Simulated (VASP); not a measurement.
A VASP calculation is set up with these files.

INCAR:
```
SYSTEM = Yb
PREC = Accurate
ENCUT = 400
EDIFF = 1E-6
NELM = 25
ALGO = VeryFast
LREAL = .FALSE.
LASPH = .TRUE.
ISMEAR = 1
SIGMA = 0.1
GGA = PE
LMAXMIX = 6
LWAVE = .FALSE.
LCHARG = .FALSE.
ISIF = 2
HFSCREEN = 0.2
AEXX = 0.25
LHFCALC = .TRUE.
PRECFOCK = Fast
ISYM = 3
```

### KPOINTS
```
Automatic mesh
0
Gamma
2 2 2
0 0 0
```

File POSCAR:
```
Yb
1
    0.0000000000     2.7400000000     2.7400000000
    2.7400000000     0.0000000000     2.7400000000
    2.7400000000     2.7400000000     0.0000000000
Yb
1
Direct
  0.0000000000   0.0000000000   0.0000000000
```

POTCAR, in this order: Yb_2 (PBE.64 set). Program: vasp_std.

What VASP printed:

standard output:
```
 POSCAR found type information on POSCAR Yb
 POSCAR found :  1 types and       1 ions
 Reading from existing POTCAR
 Reading from existing POTCAR
 LDA part: xc-table for (Slater+PW92), standard interpolation
 POSCAR, INCAR and KPOINTS ok, starting setup
 WAVECAR not read
 entering main loop
       N       E                     dE             d eps       ncg     rms          rms(c)
RMM:   1    -0.190824668947E+04   -0.19082E+04   -0.25647E+03    24   0.593E+02
RMM:   2    -0.191702745586E+04   -0.87808E+01   -0.32870E+02    24   0.137E+02
RMM:   3    -0.191083724767E+04    0.61902E+01   -0.53105E+01    24   0.544E+01
RMM:   4    -0.191093104693E+04   -0.93799E-01   -0.32780E+00    24   0.187E+01
RMM:   5    -0.191085738515E+04    0.73662E-01   -0.71366E-01    24   0.926E+00
RMM:   6    -0.191084960486E+04    0.77803E-02   -0.24205E-01    24   0.527E+00
RMM:   7    -0.191084266760E+04    0.69373E-02   -0.14084E-01    24   0.330E+00
RMM:   8    -0.191083493684E+04    0.77308E-02   -0.11242E-01    24   0.241E+00
RMM:   9    -0.191083297791E+04    0.19589E-02   -0.71966E-02    69   0.175E+00
RMM:  10    -0.191082996352E+04    0.30144E-02   -0.63571E-02    66   0.138E+00
RMM:  11    -0.191083038550E+04   -0.42198E-03   -0.68894E-02    68   0.117E+00
RMM:  12    -0.191083327955E+04   -0.28940E-02   -0.63158E-02    71   0.103E+00    0.242E+00
RMM:  13     0.277034783101E+02    0.19385E+04   -0.72534E+00    96   0.201E+01    0.202E+00
RMM:  14     0.273057173890E+02   -0.39776E+00   -0.18789E-01    67   0.287E+00    0.100E+00
RMM:  15     0.273700853041E+02    0.64368E-01   -0.97999E-02    65   0.160E+00    0.507E-01
RMM:  16     0.273925827465E+02    0.22497E-01   -0.86998E-02    61   0.123E+00    0.267E-01
RMM:  17     0.274020368702E+02    0.94541E-02   -0.85704E-02    63   0.115E+00    0.137E-01
RMM:  18     0.274068296451E+02    0.47928E-02   -0.83924E-02    64   0.104E+00    0.683E-02
RMM:  19     0.274097437391E+02    0.29141E-02   -0.83926E-02    68   0.957E-01    0.385E-02
RMM:  20     0.274104583456E+02    0.71461E-03   -0.83782E-02    69   0.934E-01    0.210E-02
RMM:  21     0.274111304765E+02    0.67213E-03   -0.83613E-02    67   0.911E-01    0.122E-02
RMM:  22     0.274114062694E+02    0.27579E-03   -0.83578E-02    69   0.906E-01    0.724E-03
RMM:  23     0.274115392334E+02    0.13296E-03   -0.83528E-02    61   0.902E-01    0.443E-03
RMM:  24     0.274115927417E+02    0.53508E-04   -0.83480E-02    63   0.901E-01    0.273E-03
RMM:  25     0.274116223181E+02    0.29576E-04   -0.83434E-02    58   0.901E-01

 -----------------------------------------------------------------------------
|                                                                             |
|           W    W    AA    RRRRR   N    N  II  N    N   GGGG   !!!           |
|           W    W   A  A   R    R  NN   N  II  NN   N  G    G  !!!           |
|           W    W  A    A  R    R  N N  N  II  N N  N  G       !!!           |
|           W WW W  AAAAAA  RRRRR   N  N N  II  N  N N  G  GGG   !            |
|           WW  WW  A    A  R   R   N   NN  II  N   NN  G    G                |
|           W    W  A    A  R    R  N    N  II  N    N   GGGG   !!!           |
|                                                                             |
|     The electronic self-consistency was not achieved in the given           |
|     number of steps (NELM). The forces and other quantities evaluated       |
|     might not be reliable so examine the results carefully. If you find     |
|     spurious results, we suggest increasing NELM, if you were close to      |
|     convergence or switching to a different ALGO or adjusting the           |
|     density mixing parameters otherwise.                                    |
|                                                                             |
 -----------------------------------------------------------------------------

   1 F= 0.27411622E+02 E0= 0.27410898E+02  d E =0.217421E-02
```

File OUTCAR:
```
------------------------ aborting loop EDIFF was not reached (unconverged)  ----------------------------
  FORCE on cell =-STRESS in cart. coord.  units (eV):
  Direction    XX          YY          ZZ          XY          YZ          ZX
  --------------------------------------------------------------------------------------
  Total      -12.6527700    -12.6527700    -12.6527700      0.0000000      0.0000000     -0.0000000
  in kB     -492.7362486   -492.7362486   -492.7362486      0.0000000      0.0000000     -0.0000000
  external PRESSURE =    -492.7362486 kB  Pullay stress =       0.0000000 kB
  volume of cell :       41.14
      direct lattice vectors                 reciprocal lattice vectors
     0.000000000  2.740000000  2.740000000    -0.182481752  0.182481752  0.182481752
     2.740000000  0.000000000  2.740000000     0.182481752 -0.182481752  0.182481752
     2.740000000  2.740000000  0.000000000     0.182481752  0.182481752 -0.182481752
 POSITION                                       TOTAL-FORCE (eV/Angst)
 -----------------------------------------------------------------------------------
      0.00000      0.00000      0.00000         0.000000     -0.000000      0.000000
 -----------------------------------------------------------------------------------
    total drift:                                0.001192      0.001002      0.001039
  FREE ENERGIE OF THE ION-ELECTRON SYSTEM (eV)
  ---------------------------------------------------
  free  energy   TOTEN  =        27.4116223181 eV

  energy  without entropy=       27.4094481035  energy(sigma->0) =       27.41089758

  exchange ACFDT corr.  =         0.00000000  see jH, gK, PRB 81, 115126
```
(Selected blocks of OUTCAR.)

### Question
From input and log, find the fault in this run and mend it.

### Answer
The cause: a hybrid functional was run with ALGO = VeryFast. Convergence was not reached. Against the sound run, the energy per atom (σ→0) rises by 29.031 eV/atom; the pressure decreases by 42.08 GPa. To mend it, set ALGO = Normal.

The mended run (HSE06 screened hybrid, plane waves, VASP's PBE PAW potentials (set 64)) converges, and its OSZICAR ends with
```
   1 F= -.16193274E+01 E0= -.16200521E+01  d E =0.217421E-02
```

The crystal is elemental Yb, a metal, in the fcc structure. The 2×2×2 k-mesh is too coarse for a metal, so the mended energy is converged in the electronic steps but not in k-points. The cell was not relaxed at this level. The filled 4f shell of divalent Yb is frozen in the core of the potential, so the 4f levels are missing from the bands.
